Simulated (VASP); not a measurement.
Relaxed, unreconstructed slabs of SrTe (rock salt). Calculation: PBE GGA, VASP's PBE PAW potentials (set 64) (plane waves; VASP).

Slab and bulk use different k-meshes, so the surface energy is good to a few per cent at best.

Order the faces (110) [12 atoms], (100) [12 atoms] by surface energy, lowest first.

(100) [12 atoms] (0.29 J/m²), (110) [12 atoms] (0.57 J/m²)

Runs of the series that failed, ran out of time, didn't relax or are held back are left out, and each face is given by its thickest slab.

The cell is a thin slab with vacuum, built from SrTe (rock salt).
